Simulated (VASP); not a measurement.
OSZICAR of a VASP run on BaS$_{3}$ (sg113):

OSZICAR:
```
       N       E                     dE             d eps       ncg     rms          rms(c)
DAV:   1     0.247312549389E+03    0.24731E+03   -0.22134E+04  1584   0.124E+03
DAV:   2    -0.100168720583E+03   -0.34748E+03   -0.34285E+03  2332   0.246E+02
DAV:   3    -0.123886405617E+03   -0.23718E+02   -0.23631E+02  2038   0.702E+01
DAV:   4    -0.124467098465E+03   -0.58069E+00   -0.57999E+00  2472   0.113E+01
DAV:   5    -0.124472968271E+03   -0.58698E-02   -0.58671E-02  2056   0.118E+00    0.209E+01
DAV:   6    -0.117203783926E+03    0.72692E+01   -0.33351E+00  1984   0.926E+00    0.154E+01
DAV:   7    -0.104354010007E+03    0.12850E+02   -0.61063E+00  2070   0.123E+01    0.325E+00
DAV:   8    -0.110681879937E+03   -0.63279E+01   -0.41167E+00  1751   0.123E+01    0.185E+00
DAV:   9    -0.111023292702E+03   -0.34141E+00   -0.38035E-01  1957   0.363E+00    0.175E+00
DAV:  10    -0.110990818191E+03    0.32475E-01   -0.62396E-02  1781   0.166E+00    0.975E-01
DAV:  11    -0.110969781833E+03    0.21036E-01   -0.10009E-01  1635   0.215E+00    0.303E-01
DAV:  12    -0.111047663036E+03   -0.77881E-01   -0.34333E-02  1631   0.125E+00    0.137E-01
DAV:  13    -0.111048881023E+03   -0.12180E-02   -0.20724E-03  2253   0.287E-01    0.133E-01
DAV:  14    -0.111047240290E+03    0.16407E-02   -0.14312E-03  1787   0.315E-01    0.102E-01
DAV:  15    -0.111049280763E+03   -0.20405E-02   -0.12827E-03  1958   0.226E-01    0.420E-02
DAV:  16    -0.111049448920E+03   -0.16816E-03   -0.11977E-04  1755   0.897E-02    0.384E-02
DAV:  17    -0.111049489491E+03   -0.40572E-04   -0.80313E-05  1991   0.548E-02    0.159E-02
DAV:  18    -0.111049495017E+03   -0.55258E-05   -0.11216E-05  2014   0.208E-02    0.164E-02
DAV:  19    -0.111049498470E+03   -0.34533E-05   -0.11100E-06  1807   0.774E-03    0.711E-03
DAV:  20    -0.111049503733E+03   -0.52623E-05   -0.52761E-06  1651   0.163E-02    0.323E-03
DAV:  21    -0.111049504642E+03   -0.90904E-06   -0.58794E-07  1940   0.545E-03    0.238E-03
DAV:  22    -0.111049504604E+03    0.37583E-07   -0.10486E-07   924   0.210E-03
   1 F= -.11104950E+03 E0= -.11104950E+03  d E =0.000000E+00
       N       E                     dE             ncg
       N       E                     dE             ncg
       N       E                     dE             ncg
```

Question: Which electronic solver shows in the log?

Answer: It is blocked Davidson (ALGO = Normal, or the opening steps of other solvers). The INCAR had ALGO = Normal.

Question: Can the final energy be trusted as converged?

Answer: Self-consistency was reached. It stopped with EDIFF = 1E-7, NELM = 100 (r2SCAN meta-GGA, plane waves, VASP's PBE PAW potentials (set 64)).

The compound is BaS3 in the sg113 structure. It was relaxed first.
